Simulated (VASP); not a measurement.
Method: PBE GGA with D3 dispersion (Becke-Johnson damping), VASP's PBE PAW potentials (set 64) (plane waves; VASP 6.6.1).

A VASP calculation is set up with these files.

INCAR:
```
SYSTEM  =  TaC
PREC  =  Accurate; ENCUT  =  520; LREAL  =  .False.
LASPH  =  .True.
EDIFF  =  1E-7; NELM  =  100; ALGO  =  Normal
LMAXMIX  =  6
ISMEAR  =  1; SIGMA  =  0.1
GGA  =  PE; IVDW  =  12
ISIF  =  2
LWAVE  =  .False.; LCHARG  =  .False.
```

**KPOINTS**
```
Automatic mesh
0
G
  14 14 14
0 0 0
```

### POSCAR
```
TaC
1
    0.0000000000     2.2013406292     2.2013406292
    2.2013406292     0.0000000000     2.2013406292
    2.2013406292     2.2013406292     0.0000000000
Ta C
1 1
Direct
  0.0000000000   0.0000000000   0.0000000000
  0.5000000000   0.5000000000   0.5000000000
```

POTCAR, in this order: Ta_pv C (PBE.64 set). Program: vasp_std.

What VASP printed:

**OUTCAR**
```
 ion  position               nearest neighbor table
   1  0.000  0.000  0.000-   2 2.20   2 2.20   2 2.20   2 2.20   2 2.20   2 2.20
   2  0.500  0.500  0.500-   1 2.20   1 2.20   1 2.20   1 2.20   1 2.20   1 2.20
  LATTYP: Found a face centered cubic cell.
 ALAT       =     4.4026812584
 Subroutine PRICEL returns:
 Original cell was already a primitive cell.
 Subroutine GETGRP returns: Found 48 space group operations
The static configuration has the point symmetry O_h .
The dynamic configuration has the point symmetry O_h .
 Subroutine INISYM returns: Found 48 space group operations
 Subroutine IBZKPT returns following result:
 Found    104 irreducible k-points:

 Following reciprocal coordinates:
            Coordinates               Weight
  0.000000  0.000000  0.000000      1.000000
  0.071429  0.000000  0.000000      8.000000
  0.142857  0.000000  0.000000      8.000000
  0.214286  0.000000  0.000000      8.000000
  0.285714  0.000000  0.000000      8.000000
  0.357143  0.000000  0.000000      8.000000
  0.428571  0.000000  0.000000      8.000000
  0.500000  0.000000  0.000000      4.000000
  0.071429  0.071429  0.000000      6.000000
  0.142857  0.071429  0.000000     24.000000
  0.214286  0.071429  0.000000     24.000000
  0.285714  0.071429  0.000000     24.000000
  0.357143  0.071429  0.000000     24.000000
  0.428571  0.071429  0.000000     24.000000
  0.500000  0.071429  0.000000     24.000000
 -0.428571  0.071429  0.000000     24.000000
 -0.357143  0.071429  0.000000     24.000000
 -0.285714  0.071429  0.000000     24.000000
 -0.214286  0.071429  0.000000     24.000000
 -0.142857  0.071429  0.000000     24.000000
 -0.071429  0.071429  0.000000     12.000000
  0.142857  0.142857  0.000000      6.000000
  0.214286  0.142857  0.000000     24.000000
  0.285714  0.142857  0.000000     24.000000
...
```

**OSZICAR**
```
       N       E                     dE             d eps       ncg     rms          rms(c)
DAV:   1     0.785724160710E+02    0.78572E+02   -0.83891E+03  2288   0.135E+03
DAV:   2    -0.224781381872E+02   -0.10105E+03   -0.97449E+02  2606   0.323E+02
DAV:   3    -0.255648876302E+02   -0.30867E+01   -0.30311E+01  2915   0.511E+01
DAV:   4    -0.256046074197E+02   -0.39720E-01   -0.39652E-01  2688   0.549E+00
DAV:   5    -0.256051457471E+02   -0.53833E-03   -0.53798E-03  2886   0.534E-01    0.271E+01
DAV:   6    -0.222067403552E+02    0.33984E+01   -0.15506E+01  2491   0.321E+01    0.107E+01
DAV:   7    -0.221592750676E+02    0.47465E-01   -0.29848E-01  2515   0.511E+00    0.636E+00
DAV:   8    -0.221357076401E+02    0.23567E-01   -0.56651E-02  2493   0.228E+00    0.383E-01
DAV:   9    -0.221346094165E+02    0.10982E-02   -0.96301E-03  2616   0.648E-01    0.183E-01
DAV:  10    -0.221343975229E+02    0.21189E-03   -0.15246E-03  2563   0.377E-01    0.294E-02
DAV:  11    -0.221343864333E+02    0.11090E-04   -0.49466E-05  2687   0.800E-02    0.177E-02
DAV:  12    -0.221343837665E+02    0.26669E-05   -0.79319E-06  2690   0.297E-02    0.735E-03
DAV:  13    -0.221343835320E+02    0.23442E-06   -0.22962E-07  2142   0.610E-03    0.774E-04
DAV:  14    -0.221343835325E+02   -0.42337E-09   -0.95269E-09  1243   0.109E-03
   1 F= -.23088843E+02 E0= -.23088703E+02  d E =-.420358E-03
```

**OUTCAR**
```
------------------------ aborting loop because EDIFF is reached ----------------------------------------
 Edisp (eV)   -0.95446
  FORCE on cell =-STRESS in cart. coord.  units (eV):
  Direction    XX          YY          ZZ          XY          YZ          ZX
  --------------------------------------------------------------------------------------
  Total       1.47610     1.47610     1.47610     0.00000     0.00000     0.00000
  in kB     110.84993   110.84993   110.84993     0.00000     0.00000     0.00000
  external pressure =      110.85 kB  Pullay stress =        0.00 kB
  volume of cell :       21.33
      direct lattice vectors                 reciprocal lattice vectors
     0.000000000  2.201340629  2.201340629    -0.227134317  0.227134317  0.227134317
     2.201340629  0.000000000  2.201340629     0.227134317 -0.227134317  0.227134317
     2.201340629  2.201340629  0.000000000     0.227134317  0.227134317 -0.227134317
  FREE ENERGIE OF THE ION-ELECTRON SYSTEM (eV)
  ---------------------------------------------------
  free  energy   TOTEN  =       -23.0888433000 eV

  energy  without entropy=      -23.0884229420  energy(sigma->0) =      -23.08870318
```
(Selected blocks of OUTCAR.)

### OUTCAR
```
 val. band max:        8.8380430816   @ k =  -0.2143   0.1429   0.0000

 cond. band min:       8.8901552247   @ k =   0.1429   0.0714   0.0000


 Fermi energy:         8.8635243181

 k-point     1 :       0.0000    0.0000    0.0000
  band No.  band energies     occupation
      1     -26.1895      2.00000
      2     -26.1895      2.00000
      3     -26.1895      2.00000
      4      -6.3139      2.00000
      5       7.3654      2.00000
      6       7.3654      2.00000
      7       7.3654      2.00000
      8       8.2490      2.00000
      9       8.2490      2.00000
     10       8.2490      2.00000
     11       9.4617     -0.00000

 k-point     2 :       0.0714    0.0000    0.0000
  band No.  band energies     occupation
      1     -26.2329      2.00000
      2     -26.1938      2.00000
      3     -26.1938      2.00000
      4      -6.1617      2.00000
      5       6.6072      2.00000
      6       6.9938      2.00000
      7       6.9938      2.00000
      8       7.8711      2.00000
      9       7.8711      2.00000
     10       8.7033      2.04597
     11      10.5115     -0.00000

 k-point     3 :       0.1429    0.0000    0.0000
  band No.  band energies     occupation
      1     -26.3525      2.00000
      2     -26.2056      2.00000
      3     -26.2056      2.00000
      4      -5.7214      2.00000
      5       5.3656      2.00000
      6       5.9306      2.00000
      7       5.9306      2.00000
      8       8.1784      2.00000
      9       8.1784      2.00000
     10       9.1833     -0.00006
     11      12.1489      0.00000

 k-point     4 :       0.2143    0.0000    0.0000
  band No.  band energies     occupation
      1     -26.5208      2.00000
      2     -26.2226      2.00000
      3     -26.2226      2.00000
      4      -5.0387      2.00000
      5       4.0442      2.00000
      6       4.9352      2.00000
      7       4.9352      2.00000
      8       8.8163      1.70847
      9       8.8163      1.70847
...
```

Unless said otherwise, spin-orbit coupling is left out, though it shifts the bands of the heavy elements here.

The compound is TaC in the rock salt structure. This cell is one point of a volume scan, at 0.97 of the reference volume. The electron count is odd and the run is not spin-polarised, which forces a metal.
